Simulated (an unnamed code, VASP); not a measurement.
## Cross-check of Cl (Cl/W(110)) between VASP and the unnamed code

One calculation is typed for both programs; each brings its own data sets. How far apart do they land? The cell is taken from a series of runs on this material, whose earlier steps may have relaxed, scaled, displaced or heated it; both programs get it as it stands.

Method: plane waves, with VASP 6.6.1 beside it; PBE, in the unnamed code.

### 1. Starting point

The cell holds 1 atom: 1 Cl. Cell: a = 5.473 Å, b = 5.473 Å, c = 26.977 Å, α = 90.0°, β = 90.0°, γ = 70.5°. Vacuum lies along c.

### 2. The unnamed code: single point, PBE

The unnamed code runs on its default PAW (the set named soft_2) files.

A single point takes one fixed geometry, so differences don't come from the geometry; what else differs is listed under the comparison.

input.yaml

```yaml
crystal:
  lattice:
    - [4.468914857, -3.16, 0.0]
    - [4.468914857, 3.16, 0.0]
    - [0.0, 0.0, 26.9765884158]
  atoms:
    - { symbol: Cl, position: [0.0, 0.0, 0.6547167707], spin: 1.0 }
magnetization:
  spin_polarized: true
kpoints:
  mp_grid: { grid: [6, 6, 1] }
hamiltonian:
  xc: pbe
scf:
  occupations: { method: fermi_dirac, width: 0.1 }
  convergence: { dr2_threshold: 1.0e-08 }
efield:
  axis: 3
  dipole_correction: true
  ramp_position: 0.97
  ramp_width: 0.06
output:
  write_potential: true
  write_density: true
  volumetric_format: npy
```

Started as:

```
$ dft run input.yaml --threads 4 --pin off --max-ram 6144MiB --backend cpu --events-out ev --progress --plain --runs-dir out
```

Numbers of over 12 decimals in the logs are rounded to 6 here.

Output:

```text
Engine: dft, aarch64-unknown-linux-gnu
Pseudopotentials: kind: paw
Pseudopotential: Cl, paw, valence charge 7, recommended cutoff 420 eV (normal), Cl.paw
Functional definition: PBE
  parameter kappa = 0.804
  parameter beta = 0.066725
  exchange = pbe_x(kappa = kappa, mu = beta*pi^2/3)
  correlation = pbe_c(beta = beta)
Crystal: 1 atoms, lattice volume = 761.914 Å³
Basis set: ecut = 420 eV, 14911 PW (Γ)
Bands: 8, of which v1, the nominal top of the filled ones, is band 4 counted from 1 (3 counted from 0)
Symmetry: 4 space group operations
k-points: 13 of 36
Non-local potential: Cl, projectors of the file, l = 0: 2, l = 1: 2, l = 2: 2
PAW form: soft (Blöchl's): semilocal exchange-correlation on the pseudo side does not see the compensation charge
PAW one-centre angular grid: Cl, 110 points (default); XC on 64 Gauss nodes
Initial density: superposition of atomic densities (neutral atoms: chi_scale 0, normalization atom)
Starting moments: Σ|m| = 1 μB on 1 of 1 site
Initial wavefunctions: pseudopotential atomic-orbital guess
Functional: x = pbe(κ = 0.804, μ = 0.219515), c = pbe(β = 0.066725)
iter 1 solved again at ethr=6.84e-7 eV; its pass at ethr=3.10e-3 eV (dr2=4.79e-5 eV) is discarded
SCF iter   1: F=—  HF=-1078.103997 eV  |F-HF|=—  |Δ(HF+E_count)|=         —  Δρ=3.04e-4 (↑2.54e-4 ↓3.04e-4)  dr2=6.27e-5  dr2_m=5.36e-4  M=1.000 μB ∫|m|=1.000 μB  β_m=1.00  ethr=6.84e-7  p=0.000 e·Å  D=3.53e-9 V/Å  ΔV_dip=-0.00 eV  dr2_dipole=1.53e-12  V_vac-E_F(+/−)=8.07/8.07 eV  ⟨swp⟩=4.2  Hψ=2426  notcnv=0
efield: sawtooth ramp at fractional position 0.9700 (set: `efield.ramp_position`, or a place that a band, a saddle search or an elastic batch's reference lends), width 0.0600; the density the first Hamiltonian is built on has a dipole p = 0.000 e·Å; the dipole correction subtracts the counter field D = 3.53e-9 V/Å, which shifts the + side's vacuum level by -0.00 eV against the − side's; the planar-averaged density in the ramp window peaks in size at 8.2e-8 e/Å³
preconditioner: auto → Resta (q_TF=auto, 1.249 Å⁻¹)  ε∞=1.1  [insulator: Δε(μ)=6.876 eV  Ē_g=9.149 eV  σ=0.100 eV  W_gap=0.56  n_scr=22 (ndim 8)  ℏωp=3.0 eV  f_vac=0.877  D(μ)=6.59/eV (n_scr^D=22)  ε∞_Penn≈1.1  vacuum switching on, ρ_ref=6.1e-3 e/Å³]
spin=Collinear: Resta preconditioning applied to the charge; magnetization (m = ρ↑ − ρ↓) channel mixes plain (no charge-response kernel on spin).
SCF iter   2: F=—  HF=-1078.104748 eV  |F-HF|=—  |Δ(HF+E_count)|=   7.51e-4  Δρ=6.09e-5 (↑2.93e-5 ↓6.09e-5)  dr2=1.32e-5  dr2_m=1.27e-5  M=1.000 μB ∫|m|=1.000 μB  β_m=1.00  ethr=6.84e-7  p=0.000 e·Å  D=2.51e-7 V/Å  ΔV_dip=-0.00 eV  dr2_dipole=6.50e-14  V_vac-E_F(+/−)=8.06/8.06 eV  ⟨swp⟩=2.0  Hψ=337  notcnv=0  κ⁻¹=1.0e0(r=1)
SCF iter   3: F=—  HF=-1078.104966 eV  |F-HF|=—  |Δ(HF+E_count)|=   2.18e-4  Δρ=1.70e-5 (↑1.26e-5 ↓1.70e-5)  dr2=1.57e-6  dr2_m=9.38e-7  M=1.000 μB ∫|m|=1.000 μB  β_m=1.00  ethr=1.89e-7  p=0.000 e·Å  D=3.35e-7 V/Å  ΔV_dip=-0.00 eV  dr2_dipole=1.21e-14  V_vac-E_F(+/−)=8.06/8.06 eV  ⟨swp⟩=2.0  Hψ=312  notcnv=0  κ⁻¹=2.1e-2(r=2)
SCF iter   4: F=—  HF=-1078.105044 eV  |F-HF|=—  |Δ(HF+E_count)|=   7.81e-5  Δρ=7.23e-6 (↑7.23e-6 ↓6.99e-6)  dr2=1.89e-7  dr2_m=2.93e-7  M=1.000 μB ∫|m|=1.000 μB  β_m=1.00  ethr=2.24e-8  p=0.000 e·Å  D=3.91e-7 V/Å  ΔV_dip=-0.00 eV  dr2_dipole=1.55e-14  V_vac-E_F(+/−)=8.06/8.06 eV  ⟨swp⟩=2.0  Hψ=312  notcnv=0  κ⁻¹=1.0e-4(r=3)
SCF iter   5: F=—  HF=-1078.105059 eV  |F-HF|=—  |Δ(HF+E_count)|=   1.53e-5  Δρ=1.56e-5 (↑6.57e-6 ↓1.56e-5)  dr2=1.78e-6  dr2_m=3.82e-7  M=1.000 μB ∫|m|=1.000 μB  β_m=1.20  ethr=2.70e-9  p=0.000 e·Å  D=3.85e-7 V/Å  ΔV_dip=-0.00 eV  dr2_dipole=2.34e-14  V_vac-E_F(+/−)=8.06/8.06 eV  ⟨swp⟩=3.0  Hψ=390  notcnv=0
Mixer restart at iter 5: flushing history
spin-set hold released at iteration 5 (site moments contracting): the magnetisation degrees of freedom join the quasi-Newton model from the next iteration; the mixer history was flushed
SCF iter   6: F=—  HF=-1078.105065 eV  |F-HF|=—  |Δ(HF+E_count)|=   6.05e-6  Δρ=1.97e-5 (↑6.77e-6 ↓1.97e-5)  dr2=3.26e-6  dr2_m=3.64e-7  M=1.000 μB ∫|m|=1.000 μB  β_m=1.20  ethr=2.70e-9  p=0.000 e·Å  D=4.16e-7 V/Å  ΔV_dip=-0.00 eV  dr2_dipole=1.39e-14  V_vac-E_F(+/−)=8.06/8.06 eV  ⟨swp⟩=3.0  Hψ=390  notcnv=0  κ⁻¹=1.0e0(r=1)
density mixer auto → broyden: gapped, with many states about μ (density of states about μ 2.05 of a free-electron gas's, 22 screened modes)
SCF iter   7: F=—  HF=-1078.105063 eV  |F-HF|=—  |Δ(HF+E_count)|=   2.23e-6  Δρ=1.78e-5 (↑5.26e-6 ↓1.78e-5)  dr2=1.94e-6  dr2_m=5.15e-7  M=1.000 μB ∫|m|=1.000 μB  β_m=1.20  ethr=2.70e-9  p=0.000 e·Å  D=3.71e-7 V/Å  ΔV_dip=-0.00 eV  dr2_dipole=2.80e-14  V_vac-E_F(+/−)=8.06/8.06 eV  ⟨swp⟩=3.0  Hψ=387  notcnv=0  κ⁻¹=3.0e-2(r=2)
SCF iter   8: F=—  HF=-1078.105063 eV  |F-HF|=—  |Δ(HF+E_count)|=   1.96e-7  Δρ=1.17e-5 (↑4.69e-6 ↓1.17e-5)  dr2=9.78e-7  dr2_m=2.16e-7  M=1.000 μB ∫|m|=1.000 μB  β_m=1.20  ethr=2.70e-9  p=0.000 e·Å  D=3.86e-7 V/Å  ΔV_dip=-0.00 eV  dr2_dipole=2.38e-14  V_vac-E_F(+/−)=8.06/8.06 eV  ⟨swp⟩=2.5  Hψ=351  notcnv=0  κ⁻¹=1.4e-2(r=3)
SCF iter   9: F=—  HF=-1078.105064 eV  |F-HF|=—  |Δ(HF+E_count)|=   6.84e-7  Δρ=3.65e-6 (↑3.14e-6 ↓3.65e-6)  dr2=7.53e-8  dr2_m=4.87e-8  M=1.000 μB ∫|m|=1.000 μB  β_m=1.20  ethr=2.70e-9  p=0.000 e·Å  D=4.42e-7 V/Å  ΔV_dip=-0.00 eV  dr2_dipole=9.04e-15  V_vac-E_F(+/−)=8.06/8.06 eV  ⟨swp⟩=3.0  Hψ=390  notcnv=0  κ⁻¹=1.9e-3(r=4)
SCF iter  10: F=—  HF=-1078.105065 eV  |F-HF|=—  |Δ(HF+E_count)|=   8.26e-7  Δρ=1.86e-6 (↑1.86e-6 ↓1.07e-6)  dr2=1.44e-8  dr2_m=7.57e-9  M=1.000 μB ∫|m|=1.000 μB  β_m=1.20  ethr=1.08e-9  p=0.000 e·Å  D=4.69e-7 V/Å  ΔV_dip=-0.00 eV  dr2_dipole=2.74e-15  V_vac-E_F(+/−)=8.06/8.06 eV  ⟨swp⟩=3.0  Hψ=390  notcnv=0  κ⁻¹=2.9e-4(r=5)
iter 11 met the thresholds in force, and the SCF goes on: an eigenvalue changes by 0.30 meV, over its tolerance of 0.16 meV (output.eigenvalues, Limitations)
SCF iter  11: F=-1078.105064 eV  HF=-1078.105064 eV  |F-HF|=2.96e-8  |Δ(HF+E_count)|=   8.33e-7  Δρ=5.26e-7 (↑3.86e-7 ↓5.26e-7)  dr2=1.36e-9  dr2_m=5.45e-10  M=1.000 μB ∫|m|=1.000 μB  β_m=1.20  ethr=1.43e-10  p=0.000 e·Å  D=5.01e-7 V/Å  ΔV_dip=-0.00 eV  dr2_dipole=1.08e-17  V_vac-E_F(+/−)=8.06/8.06 eV  ⟨swp⟩=6.0  Hψ=1117  notcnv=0  κ⁻¹=1.2e-4(r=6)
SCF iter  12: F=-1078.105064 eV  HF=-1078.105064 eV  |F-HF|=1.64e-8  |Δ(HF+E_count)|=   4.58e-8  Δρ=9.13e-7 (↑2.02e-7 ↓9.13e-7)  dr2=4.60e-9  dr2_m=1.16e-9  M=1.000 μB ∫|m|=1.000 μB  β_m=1.20  ethr=1.94e-11  p=0.000 e·Å  D=5.04e-7 V/Å  ΔV_dip=-0.00 eV  dr2_dipole=4.96e-20  V_vac-E_F(+/−)=8.06/8.06 eV  ⟨swp⟩=1.0  Hψ=624  notcnv=0  κ⁻¹=8.4e-5(r=7)
SCF iter  13: F=-1078.105064 eV  HF=-1078.105064 eV  |F-HF|=1.10e-7  |Δ(HF+E_count)|=   1.15e-7  Δρ=9.93e-7 (↑1.35e-7 ↓9.93e-7)  dr2=4.29e-9  dr2_m=1.82e-9  M=1.000 μB ∫|m|=1.000 μB  β_m=1.20  ethr=1.94e-11  p=0.000 e·Å  D=5.10e-7 V/Å  ΔV_dip=-0.00 eV  dr2_dipole=6.72e-17  V_vac-E_F(+/−)=8.06/8.06 eV  ⟨swp⟩=4.3  Hψ=896  notcnv=0  κ⁻¹=6.0e-6(r=8)
SCF iter  14: F=-1078.105064 eV  HF=-1078.105064 eV  |F-HF|=1.34e-7  |Δ(HF+E_count)|=   2.87e-8  Δρ=7.50e-7 (↑1.64e-7 ↓7.50e-7)  dr2=2.22e-9  dr2_m=1.14e-9  M=1.000 μB ∫|m|=1.000 μB  β_m=1.20  ethr=1.94e-11  p=0.000 e·Å  D=5.11e-7 V/Å  ΔV_dip=-0.00 eV  dr2_dipole=8.38e-17  V_vac-E_F(+/−)=8.06/8.06 eV  ⟨swp⟩=3.8  Hψ=818  notcnv=0  κ⁻¹=1.2e-5(r=8)
SCF iter  15: F=-1078.105064 eV  HF=-1078.105064 eV  |F-HF|=8.45e-8  |Δ(HF+E_count)|=   5.37e-8  Δρ=2.91e-7 (↑1.73e-7 ↓2.91e-7)  dr2=1.02e-10  dr2_m=3.44e-10  M=1.000 μB ∫|m|=1.000 μB  β_m=1.20  ethr=1.94e-11  p=0.000 e·Å  D=5.10e-7 V/Å  ΔV_dip=-0.00 eV  dr2_dipole=8.04e-17  V_vac-E_F(+/−)=8.06/8.06 eV  ⟨swp⟩=3.0  Hψ=603  notcnv=0  κ⁻¹=1.0e-5(r=8)
SCF iter  16: F=-1078.105064 eV  HF=-1078.105064 eV  |F-HF|=1.67e-9  |Δ(HF+E_count)|=   1.06e-7  Δρ=7.32e-8 (↑2.13e-8 ↓7.32e-8)  dr2=1.84e-11  dr2_m=1.19e-11  M=1.000 μB ∫|m|=1.000 μB  ethr=1.46e-12  p=0.000 e·Å  D=5.04e-7 V/Å  ΔV_dip=-0.00 eV  dr2_dipole=1.29e-19  V_vac-E_F(+/−)=8.06/8.06 eV  ⟨swp⟩=5.5  Hψ=992  notcnv=0
SCF 1 converged in 16 iterations: F = -1078.105064 eV  dr2 = 1.84e-11
  greatest PAW one-centre occupation: 0.923 electrons in one spin orbital (limit 2), on the Cl atom at site 0 (counted from 0), in its partial waves of l = 0
WARN: The output density's exchange-correlation potential varies sharply where the density is thin. Do not read a vacuum level from v_tot or v_xc, or from such a field of the output density. On a cell that repeats whose density bears no net charge and no dipole along the vacuum's axis use v_es (v_loc + v_h of the components); under efield.dipole_correction with no amplitude use v_es + v_field, which holds any externa [...]
this state was not tested for a lower state beside it, because the mixer in use, unlike msr1, does not test its closes by its own steps (another_mixer; see scf.mixing.algorithm and scf.lower_state_search)
SCF converged after 16 iterations
an eigenvalue changed by more than its tolerance at an iteration that met the thresholds in force, so the SCF went on 1 time: the last check found none over its tolerance
Magnetization: 0.9995 μB (3.9998 up, 3.0002 down)
Absolute magnetization: 0.9996 μB (∫|ρ↑−ρ↓|, with the PAW one-centre terms)
Spin contamination: 0.0008 ħ² per cell (⟨S²⟩ above its minimum at these occupations)
Per-site moments (μB) at R_I (Å): [(0.996289, 2.257728)]
Free energy (F): -1078.105064 eV
Harris-Foulkes:  -1078.105064 eV  (|F-HF|=1.67e-9)
Internal energy: -1077.915562 eV  (E = F + TS)
E sigma→0 (E₀):  -1078.010313 eV
Entropy (-TS):   -0.189502 eV (-189.502 meV/atom)
Fermi energy:    -7.768859 eV
Dipole field:    D = 0.000001 V/Å  (p = 0.000002 e·Å, saw-weighted, corrected)
Work function:   Φ+ = 8.0574 eV   Φ− = 8.0574 eV
Levels:          The Fermi level and band energies are counted from a zero that moves with the ramp; work functions are not
--- Per-component energies (eV) ---
  E_band       = -82.568334
  E_kinetic    = 157.849745
  E_local      = -1034.103210  (includes V_loc(G=0)·N_el)
  E_nonlocal   = 28.693204
  E_hartree    = 439.803359
  E_xc         = -104.316524
  E_vxc        = -118.151142  (∫ρ·V_xc dr)
  E_paw        = -658.897079  (= ΣΔE_a)
  E_vpaw       = 3.536208  (= ΣTr[D̂ρ^β])
  E_aug_tail   = 0.000092  (compensation charges beyond the density's cutoff)
  E_efield     = 0.000000  (sawtooth field / dipole correction)
  E_vefield    = -0.000015  (∫n·V_field dr)
  E_ewald      = 93.054851
  E_smearing   = -0.189502  (= −TS)
  E_closure    = -0.000000  (closes the sum)
  Σ components = -1078.105064   (vs F -1078.105064, Δ=0.00e0)
--- Band table (eV; the first three rows and the last of 26) ---
  k-point 0 ↑: bands = ["-20.8553", "-8.7215", "-8.6912", "-8.6788", "-0.9252", "0.1725", "0.3204", "0.7688"]
  k-point 1 ↑: bands = ["-20.8548", "-8.7194", "-8.7038", "-8.6839", "-0.7360", "0.3161", "0.4781", "0.9171"]
  k-point 2 ↑: bands = ["-20.8538", "-8.7364", "-8.7151", "-8.6864", "-0.2002", "0.7422", "0.9506", "1.3604"]
  k-point 12 ↓: bands = ["-19.8849", "-7.8878", "-7.8484", "-7.8307", "1.0758", "1.3371", "1.7758", "2.0654"]
```

Elapsed: 10 s, on 4 threads of Arm Neoverse V1, shared host; peak memory 0.81 GiB.

### 3. VASP: single point, PBE

The same cell, functional, mesh and smearing now go to VASP, with its own data sets.

Lines of VASP's logs that name or quote its potential files are left out.

INCAR

```
SYSTEM = Cl
PREC = Accurate
ENCUT = 400
EDIFF = 1E-06
NELM = 200
ISMEAR = -1
SIGMA = 0.1
LREAL = .FALSE.
ALGO = Normal
GGA = PE
NBANDS = 11
ISPIN = 2
MAGMOM = 1
LORBIT = 11
LWAVE = .FALSE.
LCHARG = .FALSE.
ISIF = 2
LDIPOL = .TRUE.
IDIPOL = 3
DIPOL = 0.5 0.5 0.655
LVHAR = .TRUE.
LASPH = .TRUE.
GGA_COMPAT = .FALSE.
NELMDL = -8
KPAR = 4
```

POSCAR

```
Cl
1.0
    4.4689148570     -3.1600000000      0.0000000000
    4.4689148570      3.1600000000      0.0000000000
    0.0000000000      0.0000000000     26.9765884158
Cl
1
Direct
    0.0000000000      0.0000000000      0.6547167707
```

KPOINTS

```
Automatic mesh
0
Gamma
6 6 1
0 0 0
```

PAW data sets: Cl (PBE family, release 64).

Started as:

```
$ mpirun -np 4 vasp_std
```

Output:

```text
[banner, memory and clock lines left out]
running    4 mpi-ranks, on    1 nodes
 distrk:  each k-point on    1 cores,    4 groups
 distr:  one band on    1 cores,    1 groups

 POSCAR found type information on POSCAR Cl
 POSCAR found :  1 types and       1 ions
 LDA part: xc-table for (Slater+PW92), standard interpolation
 POSCAR, INCAR and KPOINTS ok, starting setup
 FFT: planning ... GRIDC
 FFT: planning ... GRID_SOFT
 FFT: planning ... GRID
 WAVECAR not read
 entering main loop
       N       E                     dE             d eps       ncg     rms          rms(c)
DAV:   1     0.455725997281E+02    0.45573E+02   -0.14284E+03   692   0.276E+02
DAV:   2     0.424837596617E+01   -0.41324E+02   -0.39065E+02   960   0.583E+01
DAV:   3    -0.301828389217E+00   -0.45502E+01   -0.43795E+01   693   0.274E+01
DAV:   4    -0.430796435890E+00   -0.12897E+00   -0.11339E+00   706   0.464E+00
DAV:   5    -0.432475171717E+00   -0.16787E-02   -0.16779E-02   717   0.590E-01
DAV:   6    -0.432508749676E+00   -0.33578E-04   -0.33577E-04   821   0.903E-02
DAV:   7    -0.432509063686E+00   -0.31401E-06   -0.31441E-06   751   0.619E-03
DAV:   8    -0.432509063798E+00   -0.11192E-09   -0.52640E-09   471   0.374E-04    0.401E-01
DAV:   9    -0.434917667699E+00   -0.24086E-02   -0.12923E-02   615   0.856E-01    0.286E-01
DAV:  10    -0.434737086419E+00    0.18058E-03   -0.40121E-04   636   0.201E-01    0.880E-02
DAV:  11    -0.434774102495E+00   -0.37016E-04   -0.25715E-05   645   0.339E-02    0.460E-02
DAV:  12    -0.434793033732E+00   -0.18931E-04   -0.24006E-05   633   0.395E-02    0.240E-02
DAV:  13    -0.434798472085E+00   -0.54384E-05   -0.38576E-06   655   0.126E-02    0.672E-03
DAV:  14    -0.434797028067E+00    0.14440E-05   -0.29984E-06   634   0.857E-03    0.763E-03
DAV:  15    -0.434800832066E+00   -0.38040E-05   -0.13247E-06   643   0.541E-03    0.794E-03
DAV:  16    -0.434800712262E+00    0.11980E-06   -0.21033E-08   731   0.981E-04
   1 F= -.43480071E+00 E0= -.34006023E+00  d E =-.189481E+00  mag=     0.9998
```

From OUTCAR (step 3):

```text
ion  position               nearest neighbor table
   1  0.000  0.000  0.655-

  LATTYP: Found a base centered orthorhombic cell.
 ALAT       =     6.3200000000
 B/A-ratio  =     1.4142135623
 C/A-ratio  =     4.2684475341

 Subroutine GETGRP returns: Found  8 space group operations
 (whereof  4 operations were pure point group operations)

The static configuration has the point symmetry C_2v.
 The point group associated with its full space group is D_2h.

 Found     13 irreducible k-points:

   k-points           NKPTS =     13   k-points in BZ     NKDIM =     13   number of bands    NBANDS=     11

   dimension x,y,z NGX =    36 NGY =   36 NGZ =  180
   dimension x,y,z NGXF=    72 NGYF=   72 NGZF=  360

   ENCUT  =  400.0 eV  29.40 Ry    5.42 a.u.   8.93  8.93 43.99*2*pi/ulx,y,z

   NELECT =       7.0000    total number of electrons

 k-points in reciprocal lattice and weights: Automatic mesh
   0.00000000  0.00000000  0.00000000       0.028
   0.16666667  0.00000000  0.00000000       0.111
   0.33333333 -0.00000000  0.00000000       0.111
   0.50000000 -0.00000000  0.00000000       0.056
   0.16666667  0.16666667  0.00000000       0.056
   0.33333333  0.16666667  0.00000000       0.111
   0.50000000  0.16666667  0.00000000       0.111
  -0.33333333  0.16666667  0.00000000       0.111
  -0.16666667  0.16666667  0.00000000       0.056
   0.33333333  0.33333333  0.00000000       0.056
   0.50000000  0.33333333  0.00000000       0.111
  -0.33333333  0.33333333  0.00000000       0.056
   0.50000000  0.50000000  0.00000000       0.028

 dipolmoment           0.000000      0.000000     -0.000000 electrons x Angstroem

 average (electrostatic) potential at core
       1-101.7220

 E-fermi :  -7.8051

 spin component 1
 k-point     1 :       0.0000    0.0000    0.0000
  band No.  band energies     occupation
      1     -20.8943      1.00000
      2      -8.7586      0.99993
      3      -8.7309      0.99990
      4      -8.7250      0.99990
      5      -0.9682      0.00000
      6       0.1058      0.00000
      7       0.3153      0.00000
      8       0.7486      0.00000
      9       0.7791      0.00000
    ...

 k-point     2 :       0.1667    0.0000    0.0000
  band No.  band energies     occupation
      1     -20.8938      1.00000
      2      -8.7565      0.99993
      3      -8.7455      0.99992
      4      -8.7283      0.99990
      5      -0.7792      0.00000
      6       0.2501      0.00000
      7       0.4736      0.00000
      8       0.8963      0.00000
      9       0.9403      0.00000
    ...

 k-point     3 :       0.3333   -0.0000    0.0000
  band No.  band energies     occupation
      1     -20.8928      1.00000
      2      -8.7790      0.99994
      3      -8.7522      0.99992
      4      -8.7296      0.99990
      5      -0.2436      0.00000
      6       0.6790      0.00000
      7       0.9472      0.00000
      8       1.3377      0.00000
      9       1.4163      0.00000
    ...

 k-point     4 :       0.5000   -0.0000    0.0000
  band No.  band energies     occupation
      1     -20.8923      1.00000
      2      -8.7957      0.99995
      3      -8.7501      0.99992
      4      -8.7302      0.99990
      5       0.4582      0.00000
      6       0.7030      0.00000
      7       1.3020      0.00000
      8       1.4685      0.00000
      9       1.7196      0.00000
    ...

 k-point     5 :       0.1667    0.1667    0.0000
  band No.  band energies     occupation
      1     -20.8934      1.00000
      2      -8.7551      0.99993
      3      -8.7452      0.99992
      4      -8.7391      0.99991
      5      -0.7157      0.00000
      6       0.2980      0.00000
      7       0.5264      0.00000
      8       0.9455      0.00000
      9       0.9940      0.00000
    ...

 k-point     6 :       0.3333    0.1667    0.0000
  band No.  band energies     occupation
      1     -20.8924      1.00000
      2      -8.7756      0.99994
      3      -8.7513      0.99992
      4      -8.7401      0.99991
      5      -0.2960      0.00000
      6       0.6317      0.00000
      7       0.8948      0.00000
      8       1.2896      0.00000
      9       1.3653      0.00000
    ...

  Total       -0.0547037     -0.0349100     -0.0059383      0.0000000      0.0000000      0.0000000
  in kB       -0.1150327     -0.0734099     -0.0124873      0.0000000      0.0000000      0.0000000
  external PRESSURE =      -0.0669766 kB  Pullay stress =       0.0000000 kB

  energy-cutoff  :      400.00
  volume of cell :      761.91
      direct lattice vectors                 reciprocal lattice vectors
     4.468914857 -3.160000000  0.000000000     0.111883984 -0.158227848  0.000000000
     4.468914857  3.160000000  0.000000000     0.111883984  0.158227848  0.000000000
     0.000000000  0.000000000 26.976588416     0.000000000  0.000000000  0.037069180

 POSITION                                       TOTAL-FORCE (eV/Angst)
 -----------------------------------------------------------------------------------
      0.00000      0.00000     17.66202         0.000000      0.000000      0.000000
 -----------------------------------------------------------------------------------
    total drift:                               -0.000000     -0.000000     -0.000015

  FREE ENERGIE OF THE ION-ELECTRON SYSTEM (eV)
  ---------------------------------------------------
  free  energy   TOTEN  =        -0.4348007123 eV

  energy  without entropy=       -0.2453197508  energy(sigma->0) =       -0.34006023

 vacuum level on the upper side and lower side of the slab         0.249         0.249

 total charge
# of ion       s       p       d       tot
------------------------------------------
    1        1.624   3.279   0.000   4.903

 magnetization (x)
# of ion       s       p       d       tot
------------------------------------------
    1        0.013   0.691   0.000   0.705

[... 6 further parts left out ...]
```

### 4. Differences

Known differences besides the potentials themselves: VASP starts from the moments at which the unnamed code ended; the cutoff is 420 eV in the unnamed code and 400 eV in VASP; site moments are counted in spheres of each program's own size. Total energies have different zeros and are not compared.

Both answers:

| quantity | unnamed code | VASP | difference |
| --- | --- | --- | --- |
| total moment (μB) | 1.00 | 1.00 | 0.00 |
| moment on Cl1 (μB) | 1.00 | 0.70 | +0.29 |
| work function, lower of the two faces (eV) | 8.06 | 8.05 | 0.00 |
| work function, higher of the two faces (eV) | 8.06 | 8.05 | 0.00 |

Where the cell holds vacuum, a pressure given here is an average over it and none of the material.

### 5. Results

* difference in work function, higher of the two faces (single point, PBE): 0.0033 eV

In words: The difference in work function, higher of the two faces is 0.0033 eV (single point, PBE). How closely two codes agree says nothing of how well the functional describes the real material.

[Lines on the potential files, build, host, timing and source positions are cut from VASP's logs without a mark.]

[Logs are printed without paths, hosts, clocks, repeated set-up lines and the standing remarks that a program may print on its own settings, such as how far it seeks lower states.]

[Hosts, paths, dates, database ids (printed as entryN), source tags and the programs' standing remarks are cut or masked in the printed files.]

[VASP runs that did not converge can be left out without a line of their own.]
